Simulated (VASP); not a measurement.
# Al3Cu2 in VASP: a series of runs, part 2 of 3

VASP 6.6.1.

### Step 3. Single point, PBEsol

The input, INCAR:

```
PREC = Accurate
ENCUT = 520
EDIFF = 1E-6
ISMEAR = -1
SIGMA = 0.1069
LREAL = Auto
LASPH = True
NELM = 60
ALGO = Normal
ISIF = 2
LWAVE = False
LCHARG = True
GGA = PS
LELF = True
LVHAR = True
NBANDS = 78
ISYM = 0
```

The input, KPOINTS:

```
Automatic mesh
0
Gamma
  1 1 1
  0.25 0.25 0.25
```

The input, POSCAR:

```
Al3Cu2
1.0
    6.8921920000     -0.1854640000     -0.0600550000
   -0.1854640000      6.9738980000      0.0067840000
   -0.0600550000      0.0067840000      7.0022850000
Al Cu
12 8
Direct
    0.5075571633      0.0279027426      0.8350090082
    0.2838127814      0.9440087886      0.5893353699
    1.0561898659      1.0753512731      0.8956522477
    0.4319861646      0.7015151918      0.3312925495
    0.8512826907      0.3755861233      0.9388235134
    0.6183388043      0.4888715585      0.6494993894
    0.8613343207      0.1473703033      0.5891870543
    0.7320247973      0.8241217456      1.0626848104
    0.1418547471      0.4345652552      0.4522677949
    0.1177819313      0.7290806634      0.1195648721
    0.4362143293      0.3946507931      0.1265739027
    0.3441033298      0.6580710502      0.8460199451
    0.9783197353      0.8764672229      0.4149585511
    0.8132207766      0.1693373228      0.2256723611
    0.1999651069      0.0597128025      0.2394361002
    0.9691848758      0.7322437176      0.7909649288
    0.3298528174      0.3167636282      0.7608475500
    0.6071856100      0.8357137544      0.5997333798
    0.8218597072      0.5614403703      0.3513433077
    0.5124151731      0.2025076703      0.4222774824
```

Potentials or basis: VASP PAW PBE potentials, release 64 (Al, Cu).

Started as:

```bash
$ cat potpaw_PBE.64/Al/POTCAR potpaw_PBE.64/Cu/POTCAR > POTCAR
$ mpirun -np 1 vasp_std > vasp.out
```

OUTCAR:

```text
PREC = Accurate
   ENCUT = 520
   EDIFF = 1E-6
   ISMEAR = -1
   LREAL = Auto
   LASPH = True
   NELM = 60
   ISIF = 2
   GGA = PS
   ISYM = 0

 ion  position               nearest neighbor table
   1  0.508  0.028  0.835-  18 2.27   2 2.34  17 2.46   8 2.66  12 2.76   7 3.09   3 3.18  11 3.34

   2  0.284  0.944  0.589-   1 2.34  18 2.39  13 2.44  20 2.62  15 2.64  12 2.73   4 2.73   3 2.86
                            17 2.87  16 2.94   7 3.31
   3  0.056  0.075  0.896-  16 2.54   7 2.58  15 2.59   5 2.61  17 2.65   2 2.86  10 2.92  14 2.97
                             8 3.02   1 3.18
   4  0.432  0.702  0.331-  18 2.38  11 2.58  10 2.62   2 2.73   9 2.80  19 2.91   8 2.91   6 2.98

   5  0.851  0.376  0.939-  14 2.48   3 2.61   6 2.71  16 2.78   7 2.93  11 3.18  10 3.24
   6  0.618  0.489  0.649-  17 2.41  18 2.45  19 2.57  20 2.62  12 2.68   5 2.71   4 2.98   7 3.02
                            16 3.03
   7  0.861  0.147  0.589-  13 2.43  14 2.57   3 2.58  20 2.70  18 2.72   9 2.88   5 2.93   6 3.02
                             1 3.09   2 3.31
   8  0.732  0.824  0.063-  16 2.63   1 2.66  14 2.69  10 2.80  19 2.81   4 2.91  13 2.98   3 3.02
                            12 3.21
   9  0.142  0.435  0.452-  19 2.51  17 2.65   4 2.80   7 2.88  15 3.06  11 3.10  10 3.11
  10  0.118  0.729  0.120-  15 2.49  16 2.50  13 2.54  12 2.56   4 2.62   8 2.80  19 2.83   3 2.92
                             9 3.11   5 3.24  11 3.29
  11  0.436  0.395  0.127-  20 2.53   4 2.58  17 2.70  12 2.78  15 2.89   9 3.10   5 3.18  10 3.29
                             1 3.34
  12  0.344  0.658  0.846-  17 2.45  10 2.56   6 2.68  16 2.68   2 2.73   1 2.76  18 2.77  11 2.78
                             8 3.21
  13  0.978  0.876  0.415-  15 2.31   7 2.43  19 2.43   2 2.44  10 2.54  14 2.72   8 2.98
  14  0.813  0.169  0.226-   5 2.48  20 2.53   7 2.57   8 2.69  13 2.72   3 2.97
  15  0.200  0.060  0.239-  13 2.31  10 2.49   3 2.59  20 2.64   2 2.64  11 2.89   9 3.06
  16  0.969  0.732  0.791-  10 2.50   3 2.54   8 2.63  12 2.68   5 2.78   2 2.94   6 3.03
  17  0.330  0.317  0.761-   6 2.41  12 2.45   1 2.46   3 2.65   9 2.65  11 2.70   2 2.87
  18  0.607  0.836  0.600-   1 2.27   4 2.38   2 2.39   6 2.45   7 2.72  12 2.77
  19  0.822  0.561  0.351-  13 2.43   9 2.51   6 2.57   8 2.81  10 2.83   4 2.91
  20  0.512  0.203  0.422-  11 2.53  14 2.53   2 2.62   6 2.62  15 2.64   7 2.70

IMPORTANT INFORMATION: All symmetrisations will be switched off!
NOSYMM: (Re-)initialisation of all symmetry stuff for point group C_1.

----------------------------------------------------------------------------------------

                                     Primitive cell

  volume of cell :     336.3018

  direct lattice vectors                    reciprocal lattice vectors
     6.892192000 -0.185464000 -0.060055000     0.145206421  0.003860415  0.001241621
    -0.185464000  6.973898000  0.006784000     0.003860415  0.143494598 -0.000105913
    -0.060055000  0.006784000  7.002285000     0.001241621 -0.000105913  0.142821277

  length of vectors
     6.894948445  6.976366979  7.002545812     0.145263034  0.143546555  0.142826713

  position of ions in fractional coordinates (direct lattice)
     0.507557163  0.027902743  0.835009008
     0.283812781  0.944008789  0.589335370
     0.056189866  0.075351273  0.895652248
     0.431986165  0.701515192  0.331292549
     0.851282691  0.375586123  0.938823513
     0.618338804  0.488871559  0.649499389
[... 12 lines left out ...]
     0.821859707  0.561440370  0.351343308
     0.512415173  0.202507670  0.422277482

  ion indices of the primitive-cell ions
   primitive index   ion index
                 1           1
                 2           2
                 3           3
                 4           4
                 5           5
                 6           6
[... 12 lines left out ...]
                19          19
                20          20

----------------------------------------------------------------------------------------

 KPOINTS: Automatic mesh

Automatic generation of k-mesh.
 Grid dimensions read from file:
 generate k-points for:    1    1    1

 Generating k-lattice:

  Cartesian coordinates                     Fractional coordinates (reciprocal lattice)
     0.145206421  0.003860415  0.001241621     1.000000000 -0.000000000  0.000000000
     0.003860415  0.143494598 -0.000105913    -0.000000000  1.000000000  0.000000000
     0.001241621 -0.000105913  0.142821277     0.000000000  0.000000000  1.000000000

  Length of vectors
     0.145263034  0.143546555  0.142826713

  Shift w.r.t. Gamma in fractional coordinates (k-lattice)
     0.250000000  0.250000000  0.250000000

 Subroutine IBZKPT returns following result:
 ===========================================

 Found      1 irreducible k-points:

 Following reciprocal coordinates:
            Coordinates               Weight
  0.250000  0.250000  0.250000      2.000000
   k-points           NKPTS =      1   k-points in BZ     NKDIM =      1   number of bands    NBANDS=     78
   number of dos      NEDOS =    301   number of ions     NIONS =     20
   total plane-waves  NPLWV = 157464
   dimension x,y,z NGX =    54 NGY =   54 NGZ =   54
   dimension x,y,z NGXF=   108 NGYF=  108 NGZF=  108
   ions per type =              12   8
   NGX,Y,Z   is equivalent  to a cutoff of  13.02, 12.87, 12.82 a.u.
   NGXF,Y,Z  is equivalent  to a cutoff of  26.04, 25.74, 25.64 a.u.
 SYSTEM =  unknown system
   PREC   = accura    normal or accurate (medium, high low for compatibility)
   ISTART =      0    job   : 0-new  1-cont  2-samecut
   ICHARG =      2    charge: 1-file 2-atom 10-const
   ISPIN  =      1    spin polarized calculation?
   LNONCOLLINEAR =      F non collinear calculations
   LSORBIT =      F    spin-orbit coupling
   LASPH  =      T    aspherical Exc in radial PAW
   ENCUT  =  520.0 eV  38.22 Ry    6.18 a.u.  12.82 12.97 13.02*2*pi/ulx,y,z
   NELM   =     60;   NELMIN=  2; NELMDL= -5     # of ELM steps
   EDIFF  = 0.1E-05   stopping-criterion for ELM
   LREAL  =      T    real-space projection
   EDIFFG = 0.1E-04   stopping-criterion for IOM
   NSW    =      0    number of steps for IOM
   IBRION =     -1    ionic relax: 0-MD 1-quasi-New 2-CG
   NFREE  =      0    steps in history (QN), initial steepest desc. (CG)
   ISIF   =      2    stress and relaxation
   ISYM   =      0    0-nonsym 1-usesym 2-fastsym
   POTIM  = 0.5000    time-step for ionic-motion
   TEBEG  =    0.0;   TEEND  =   0.0 temperature during run
   PSTRESS=    0.0 pullay stress
   NELECT =     124.0000    total number of electrons
   NUPDOWN=      -1.0000    fix difference up-down
   EMIN   =  10.00;   EMAX   =-10.00  energy-range for DOS
   EFERMI =   0.00;   METHOD = LEGACY
   ISMEAR =    -1;   SIGMA  =   0.11  broadening in eV -4-tet -1-fermi 0-gaus
   EFERMI_NEDOS =   21; number of points for ismear=-14 and -15
   IALGO  =     38    algorithm
   IMIX   =      4    mixing-type and parameters
     AMIX     =   0.40;   BMIX     =  1.00
     AMIX_MAG =   1.60;   BMIX_MAG =  1.00
  volume/ion in A,a.u.               =      16.82       113.47
  Fermi-wavevector in a.u.,A,eV,Ry     =   1.173921  2.218390 18.750072  1.378091
  Thomas-Fermi vector in A             =   2.310327
   LORBIT       =      0    0 simple, 1 ext, 2 COOP (PROOUT), +10 PAW based schemes
   GGA     = PS    functional components
   LHFCALC =     F    Hartree Fock is set to
   AEXX    =    0.0000 exact exchange contribution
   IVDW    =     0    specifies the selected vdW correction
   LEPSILON=     F    determine dielectric tensor
   LRPA    =     F    only Hartree local field effects (RPA)
 non-spin polarized calculation
  energy-cutoff  :      520.00
  volume of cell :      336.30
 maximum number of plane-waves:      9078
 NGX is ok and might be reduce to    54
   NGX = 25   NGY = 25   NGZ = 27

 number of electron     124.0000040 magnetization

 Free energy of the ion-electron system (eV)
  ---------------------------------------------------
  ext. energy  EPLUGINS =         0.00000000
  ---------------------------------------------------
  free energy    TOTEN  =       -80.06161709 eV

  energy without entropy =      -79.66019955  energy(sigma->0) =      -79.86090832

 E-fermi :   6.6280     XC(G=0): -10.4419

 val. band max:        6.5710681908   @ k =   0.2500   0.2500   0.2500
 cond. band min:       6.7192650891   @ k =   0.2500   0.2500   0.2500
 fundamental gap:      0.1481968983
 Fermi energy:         6.6280489396

 k-point     1 :       0.2500    0.2500    0.2500
  band No.  band energies     occupation
      1      -3.1476      2.00000
      2      -1.9080      2.00000
      3      -1.5872      2.00000
      4      -1.3198      2.00000
      5      -0.2028      2.00000
      6      -0.1529      2.00000
[... 66 lines left out ...]
     73       8.7813      0.00000
     74       8.9843      0.00000
 [bands above 74 left out]

------------------------ aborting loop because EDIFF is reached ----------------------------------------

  FORCE on cell =-STRESS in cart. coord.  units (eV):
  Direction    XX          YY          ZZ          XY          YZ          ZX
  --------------------------------------------------------------------------------------
  -------------------------------------------------------------------------------------
  Total      -14.9514313     -7.8058883     -8.4395366    -10.3789047     -8.5751277    -10.2557264
  in kB      -71.2302074    -37.1880815    -40.2068492    -49.4462046    -40.8528195    -48.8593703
  external PRESSURE =     -49.5417127 kB  Pullay stress =       0.0000000 kB

 VOLUME and BASIS-vectors are now :
 -----------------------------------------------------------------------------
  energy-cutoff  :      520.00
  volume of cell :      336.30
      direct lattice vectors                 reciprocal lattice vectors
     6.892192000 -0.185464000 -0.060055000     0.145206421  0.003860415  0.001241621
    -0.185464000  6.973898000  0.006784000     0.003860415  0.143494598 -0.000105913
    -0.060055000  0.006784000  7.002285000     0.001241621 -0.000105913  0.142821277

 POSITION                                       TOTAL-FORCE (eV/Angst)
 -----------------------------------------------------------------------------------
      3.44286      0.10612      5.81668         1.074052      1.846032      2.534185
      1.74562      6.53478      4.11605        -1.887150      0.627282     -1.549274
      0.31951      0.52115      6.26875         0.606091     -0.475691      1.065462
      2.82733      4.81442      2.29862         0.646226      0.202827     -0.412282
      5.74116      2.46779      6.52533        -0.415829      0.448843      0.213869
      4.13204      3.29907      4.51416         0.735948     -0.295521     -0.511070
[... 12 lines left out ...]
      5.53919      3.76539      2.41466        -0.626554     -0.330288     -0.425943
      3.46875      1.32010      2.92751        -0.127734     -0.046496      0.343682
 -----------------------------------------------------------------------------------
    total drift:                                0.002753      0.004018      0.005659

  FREE ENERGIE OF THE ION-ELECTRON SYSTEM (eV)
  ---------------------------------------------------
  free  energy   TOTEN  =       -80.0616170905 eV

  energy  without entropy=      -79.6601995482  energy(sigma->0) =      -79.86090832
```

Run time: 2.5 min. Hardware: 1 thread of Intel Xeon 8259CL, shared host; peak memory 0.37 GiB.

Results:

```yaml
Free_energy: -80.0616 eV
Pressure: -5.0 GPa
Largest_force: 3.314 eV/Å
```

Forces in eV/Å, atoms in the order of the input:
```
Al   1.074  1.846  2.534
Al  -1.887  0.627 -1.549
Al   0.606 -0.476  1.065
Al   0.646  0.203 -0.412
Al  -0.416  0.449  0.214
Al   0.736 -0.296 -0.511
Al  -0.657  0.495 -0.482
Al   0.181 -0.144  0.440
Al   0.054 -0.495 -0.146
Al  -0.829 -0.038  0.312
Al   0.331 -1.141 -0.156
Al   0.046 -0.012 -0.199
Cu  -0.898 -0.647  0.311
Cu   0.132  0.129 -0.070
Cu   0.673  0.899 -0.137
Cu  -0.212  0.079 -0.480
Cu  -0.290 -0.506 -0.047
Cu   1.465 -0.596 -0.606
Cu  -0.627 -0.330 -0.426
Cu  -0.128 -0.046  0.344
```

Levels at points of the mesh, in eV from the Fermi level:
| k point | band 59 | band 60 | band 61 | band 62 | band 63 | band 64 | band 65 | band 66 |
| --- | --- | --- | --- | --- | --- | --- | --- | --- |
| (0.25, 0.25, 0.25) | -1.26 | -1.18 | -0.32 | -0.06 | 0.09 | 0.24 | 0.41 | 0.78 |

Caveat: the k points lie up to 0.91 Å⁻¹ apart; the atoms stand as in a frame of molecular dynamics; the PAW data sets were made with another functional, which shifts forces and pressure a little.

(Continued in part 3 of 3.)
